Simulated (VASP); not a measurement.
# ZrNb3 (Fm-3m) in VASP: notebook

ZrNb3 is run at these levels: r2SCAN; tasks: single point, relaxation of cell and atoms.

All numbers are computed with VASP 6.6.1; they aren't measurements. Logs are shortened: lines on timing, memory, paths and dates and some standing lists are left out, and cuts for length are marked.

## (1) The cell of the first run

The structure is cubic, space group Fm-3m (No. 225). Conventional cell: a = 6.710 Å, b = 6.710 Å, c = 6.710 Å, α = 90.00°, β = 90.00°, γ = 90.00°. Zr (site symmetry m-3m) has 14 Nb at 2.91 to 3.35 Å within 3.8 Å. Nb (site symmetry m-3m) has 8 Nb at 2.91 Å and 6 Zr at 3.35 Å within 3.8 Å. Nb (site symmetry -43m) has 4 Zr at 2.91 Å and 10 Nb at 2.91 to 3.35 Å within 3.8 Å.

## (2) Single point, r2SCAN

POSCAR

```
ZrNb3
1.0
    0.0000000000      3.3549375322      3.3549375322
    3.3549375322      0.0000000000      3.3549375322
    3.3549375322      3.3549375322      0.0000000000
Zr Nb
1 3
Direct
    0.0000000000      0.0000000000      0.0000000000
    0.5000000000      0.5000000000      0.5000000000
    0.2500000000      0.2500000000      0.2500000000
    0.7500000000      0.7500000000      0.7500000000
```

INCAR.step1

```
SYSTEM = ZrNb3
  PREC = Accurate
  ENCUT = 550
  ISMEAR = -1
  SIGMA = 0.05
  LREAL = .FALSE.
  LASPH = .TRUE.
  NELM = 120
  NBANDS = 34
  GGA = PE
  ALGO = Normal
  EDIFF = 1E-5
  LWAVE = .TRUE.
  LCHARG = .FALSE.
  GGA_COMPAT = .FALSE.
```

INCAR.step2

```
SYSTEM = ZrNb3
  PREC = Accurate
  ENCUT = 550
  EDIFF = 1E-6
  ISMEAR = -1
  SIGMA = 0.05
  LREAL = .FALSE.
  LASPH = .TRUE.
  NELM = 120
  ALGO = Normal
  ISIF = 2
  LWAVE = .FALSE.
  LCHARG = .TRUE.
  METAGGA = R2SCAN
  LMIXTAU = .TRUE.
  LELF = .TRUE.
  LVHAR = .TRUE.
  NBANDS = 34
  ISTART = 1
  GGA_COMPAT = .FALSE.
```

KPOINTS

```
Automatic mesh
0
G
  5 5 5
  0 0 0
```

Potentials or basis: VASP PAW PBE potentials, release 64 (Zr_sv, Nb_sv).

The run is started by

```bash
cat potpaw_PBE.64/Zr_sv/POTCAR potpaw_PBE.64/Nb_sv/POTCAR > POTCAR
cp INCAR.step1 INCAR
mpirun -np 1 vasp_std > vasp.out
cp INCAR.step2 INCAR
mpirun -np 1 vasp_std > vasp.out
```

OUTCAR:

```text
SYSTEM = ZrNb3
   PREC = Accurate
   ENCUT = 550
   EDIFF = 1E-6
   ISMEAR = -1
   LREAL = .FALSE.
   LASPH = .TRUE.
   NELM = 120
   ISIF = 2
   METAGGA = R2SCAN
   ISTART = 1

 ion  position               nearest neighbor table
   1  0.000  0.000  0.000-   4 2.91   4 2.91   4 2.91   3 2.91   3 2.91   3 2.91   4 2.91   3 2.91
                             2 3.35   2 3.35   2 3.35   2 3.35   2 3.35   2 3.35
   2  0.500  0.500  0.500-   3 2.91   3 2.91   3 2.91   4 2.91   4 2.91   4 2.91   4 2.91   3 2.91
                             1 3.35   1 3.35   1 3.35   1 3.35   1 3.35   1 3.35
   3  0.250  0.250  0.250-   1 2.91   1 2.91   1 2.91   2 2.91   2 2.91   2 2.91   2 2.91   1 2.91

   4  0.750  0.750  0.750-   2 2.91   2 2.91   2 2.91   1 2.91   1 2.91   1 2.91   2 2.91   1 2.91

  LATTYP: Found a face centered cubic cell.
 ALAT       =     6.7098750644

  Lattice vectors:

 A1 = (   0.0000000000,   3.3549375322,   3.3549375322)
 A2 = (   3.3549375322,   0.0000000000,   3.3549375322)
 A3 = (   3.3549375322,   3.3549375322,   0.0000000000)

Analysis of symmetry for initial positions (statically):
=====================================================================
 Subroutine PRICEL returns:
 Original cell was already a primitive cell.

 Routine SETGRP: Setting up the symmetry group for a
 face centered cubic supercell.

 Subroutine GETGRP returns: Found 48 space group operations
 (whereof 48 operations were pure point group operations)
 out of a pool of 48 trial point group operations.

The static configuration has the point symmetry O_h .

Analysis of symmetry for dynamics (positions and initial velocities):
=====================================================================
 Subroutine PRICEL returns:
 Original cell was already a primitive cell.

 Routine SETGRP: Setting up the symmetry group for a
 face centered cubic supercell.

 Subroutine GETGRP returns: Found 48 space group operations
 (whereof 48 operations were pure point group operations)
 out of a pool of 48 trial point group operations.

The dynamic configuration has the point symmetry O_h .

 Subroutine INISYM returns: Found 48 space group operations
 (whereof 48 operations are pure point group operations),
 and found     1 'primitive' translations

----------------------------------------------------------------------------------------

[... 78 lines left out ...]
   LASPH  =      T    aspherical Exc in radial PAW
   ENCUT  =  550.0 eV  40.42 Ry    6.36 a.u.   9.07  9.07  9.07*2*pi/ulx,y,z
   NELM   =    120;   NELMIN=  2; NELMDL=  0     # of ELM steps
   EDIFF  = 0.1E-05   stopping-criterion for ELM
   LREAL  =      F    real-space projection
   EDIFFG = 0.1E-04   stopping-criterion for IOM
   NSW    =      0    number of steps for IOM
   IBRION =     -1    ionic relax: 0-MD 1-quasi-New 2-CG
   NFREE  =      0    steps in history (QN), initial steepest desc. (CG)
   ISIF   =      2    stress and relaxation
   ISYM   =      2    0-nonsym 1-usesym 2-fastsym
   POTIM  = 0.5000    time-step for ionic-motion
   TEBEG  =    0.0;   TEEND  =   0.0 temperature during run
   PSTRESS=    0.0 pullay stress
   NELECT =      51.0000    total number of electrons
   NUPDOWN=      -1.0000    fix difference up-down
   EMIN   =  10.00;   EMAX   =-10.00  energy-range for DOS
   EFERMI =   0.00;   METHOD = LEGACY
   ISMEAR =    -1;   SIGMA  =   0.05  broadening in eV -4-tet -1-fermi 0-gaus
   EFERMI_NEDOS =   21; number of points for ismear=-14 and -15
   IALGO  =     38    algorithm
   IMIX   =      4    mixing-type and parameters
     AMIX     =   0.40;   BMIX     =  1.00
     AMIX_MAG =   1.60;   BMIX_MAG =  1.00
  volume/ion in A,a.u.               =      18.88       127.41
  Fermi-wavevector in a.u.,A,eV,Ry     =   1.436273  2.714163 28.067204  2.062881
  Thomas-Fermi vector in A             =   2.555480
   LORBIT       =      0    0 simple, 1 ext, 2 COOP (PROOUT), +10 PAW based schemes
   METAGGA = R2SCAN    functional components
   LHFCALC =     F    Hartree Fock is set to
   AEXX    =    0.0000 exact exchange contribution
   IVDW    =     0    specifies the selected vdW correction
   LEPSILON=     F    determine dielectric tensor
   LRPA    =     F    only Hartree local field effects (RPA)
 non-spin polarized calculation
  energy-cutoff  :      550.00
  volume of cell :       75.52
 maximum number of plane-waves:      2229
   NGX = 19   NGY = 19   NGZ = 19

 number of electron      50.9999997 magnetization

 Free energy of the ion-electron system (eV)
  ---------------------------------------------------
  ext. energy  EPLUGINS =         0.00000000
  ---------------------------------------------------
  free energy    TOTEN  =       -96.93352258 eV

  energy without entropy =      -96.89250419  energy(sigma->0) =      -96.91301339

 E-fermi :  10.7256     XC(G=0): -13.2711

 val. band max:       10.6327330441   @ k =  -0.4000   0.2000   0.0000
 cond. band min:      10.7354546219   @ k =   0.4000   0.0000   0.0000
 fundamental gap:      0.1027215778
 Fermi energy:        10.7256439288

 k-point     1 :       0.0000    0.0000    0.0000
  band No.  band energies     occupation
      1     -45.3964      2.00000
      2     -45.2337      2.00000
      3     -45.1147      2.00000
      4     -38.8230      2.00000
      5     -20.9070      2.00000
      6     -20.9070      2.00000
[... 359 lines left out ...]
     33      14.5008      0.00000
     34      15.2132      0.00000

------------------------ aborting loop because EDIFF is reached ----------------------------------------

  FORCE on cell =-STRESS in cart. coord.  units (eV):
  Direction    XX          YY          ZZ          XY          YZ          ZX
  --------------------------------------------------------------------------------------
  -------------------------------------------------------------------------------------
  Total       -0.0497114     -0.0497114     -0.0497114     -0.0000000     -0.0000000      0.0000000
  in kB       -1.0545892     -1.0545892     -1.0545892     -0.0000000     -0.0000000      0.0000000
  external PRESSURE =      -1.0545892 kB  Pullay stress =       0.0000000 kB

 VOLUME and BASIS-vectors are now :
 -----------------------------------------------------------------------------
  energy-cutoff  :      550.00
  volume of cell :       75.52
      direct lattice vectors                 reciprocal lattice vectors
     0.000000000  3.354937532  3.354937532    -0.149034071  0.149034071  0.149034071
     3.354937532  0.000000000  3.354937532     0.149034071 -0.149034071  0.149034071
     3.354937532  3.354937532  0.000000000     0.149034071  0.149034071 -0.149034071

 POSITION                                       TOTAL-FORCE (eV/Angst)
 -----------------------------------------------------------------------------------
      0.00000      0.00000      0.00000        -0.000000     -0.000000     -0.000000
      3.35494      3.35494      3.35494        -0.000000      0.000000     -0.000000
      1.67747      1.67747      1.67747         0.000000      0.000000      0.000000
      5.03241      5.03241      5.03241        -0.000000     -0.000000     -0.000000
 -----------------------------------------------------------------------------------
    total drift:                                0.000000      0.000000      0.000000

  FREE ENERGIE OF THE ION-ELECTRON SYSTEM (eV)
  ---------------------------------------------------
  free  energy   TOTEN  =       -96.9335225801 eV

  energy  without entropy=      -96.8925041940  energy(sigma->0) =      -96.91301339
```

Wall time 1.7 min (1 thread of Intel Xeon Platinum 8259CL at 2.50GHz (Skylake/Cascade Lake), shared host); peak memory 0.22 GiB.

What came out:

* Free energy: -96.9335 eV
* Pressure: -0.1 GPa
* Band gap on the k mesh: zero (an odd number of electrons rules out a gap without spin polarisation)

Caveat: the PAW data sets were made with another functional, which shifts forces and pressure a little.

## (3) Relaxation of cell and atoms, r2SCAN

This run uses another cell than the first one, of 22.09 Å³/atom.

POSCAR

```
ZrNb3
1.0
    0.0000000000      3.5350000000      3.5350000000
    3.5350000000      0.0000000000      3.5350000000
    3.5350000000      3.5350000000      0.0000000000
Zr Nb
1 3
Direct
    0.0000000000      0.0000000000      0.0000000000
    0.5000000000      0.5000000000      0.5000000000
    0.2500000000      0.2500000000      0.2500000000
    0.7500000000      0.7500000000      0.7500000000
```

INCAR.step1

```
PREC = Accurate ; ENCUT = 550
ISMEAR = -1 ; SIGMA = 0.05
LREAL = False ; LASPH = True
NELM = 120 ; GGA = PE
ALGO = Normal ; EDIFF = 1E-5
LWAVE = True ; LCHARG = False
GGA_COMPAT = False ; IBRION = 2
ISIF = 3 ; EDIFFG = -0.005
NELMIN = 4 ; NSW = 100
```

INCAR.step2

```
PREC = Accurate ; ENCUT = 550
EDIFF = 1E-7 ; ISMEAR = -1
SIGMA = 0.05 ; LREAL = False
LASPH = True ; NELM = 120
ALGO = Normal ; ISIF = 3
LWAVE = False ; LCHARG = False
METAGGA = R2SCAN ; LMIXTAU = True
IBRION = 2 ; NSW = 60
EDIFFG = -0.03 ; ISTART = 1
GGA_COMPAT = False ; NELMIN = 4
```

KPOINTS

```
Automatic mesh
0
Gamma
  5 5 5
```

Potentials or basis: VASP PAW PBE potentials, release 64 (Zr_sv, Nb_sv).

The run is started by

```bash
cat potpaw_PBE.64/Zr_sv/POTCAR potpaw_PBE.64/Nb_sv/POTCAR > POTCAR
cp INCAR.step1 INCAR
mpirun -np 1 vasp_std > vasp.out
cp INCAR.step2 INCAR
mpirun -np 1 vasp_std > vasp.out
```

It took 14 min on 1 thread of Intel Xeon Platinum 8259CL at 2.50GHz (Skylake/Cascade Lake), shared host; peak memory 0.28 GiB.

The run converged. Its results:

```yaml
Free_energy: -96.9353 eV
Relaxed_volume: 18.90 Å³/atom
Relaxed_cell: a = 4.746 Å, b = 4.746 Å, c = 4.746 Å, α = 60.00°, β = 60.00°, γ = 60.00°
Space_group_after_relaxing_to_0.1_Å: Fm-3m (No. 225)
Energy_gained_by_relaxing: 191.5 meV/atom
Ionic_steps: 4
Pressure_after_relaxing: -0.3 GPa
Band_gap_on_the_k_mesh: zero (an odd number of electrons rules out a gap without spin polarisation)
```

The path:
| step | energy change (eV) | largest force (eV/Å) | pressure (GPa) | volume (Å³) |
| --- | --- | --- | --- | --- |
| 1 | 0.0000 | 0.0000 | -16.86 | 88.35 |
| 2 | 0.8013 | 0.0000 | 42.89 | 61.83 |
| 3 | -0.7632 | 0.0000 | -1.29 | 76.16 |
| 4 | -0.7659 | 0.0000 | -0.25 | 75.61 |

Final structure:
```cif
data_structure
_symmetry_space_group_name_H-M 'P 1'
_symmetry_Int_Tables_number 1
_cell_length_a 4.7464
_cell_length_b 4.7464
_cell_length_c 4.7464
_cell_angle_alpha 60.000
_cell_angle_beta 60.000
_cell_angle_gamma 60.000
_cell_volume 75.61
loop_
_atom_site_label
_atom_site_type_symbol
_atom_site_fract_x
_atom_site_fract_y
_atom_site_fract_z
_atom_site_occupancy
Zr1 Zr 0.00000 0.00000 0.00000 1
Nb1 Nb 0.50000 0.50000 0.50000 1
Nb2 Nb 0.25000 0.25000 0.25000 1
Nb3 Nb 0.75000 0.75000 0.75000 1
```

Levels at points of the mesh, in eV from the Fermi level:
```csv
k point,band 21,band 22,band 23,band 24,band 25,band 26,band 27,band 28,band 29,band 30
"(0.00, 0.00, 0.00)",-1.10,-1.10,-1.03,-1.03,-1.03,0.67,0.67,0.67,3.51,3.51
```

Caveat: the PAW data sets were made with another functional, which shifts forces and pressure a little.

The gap in the log of VASP goes by the Fermi energy; the results here count the filled bands.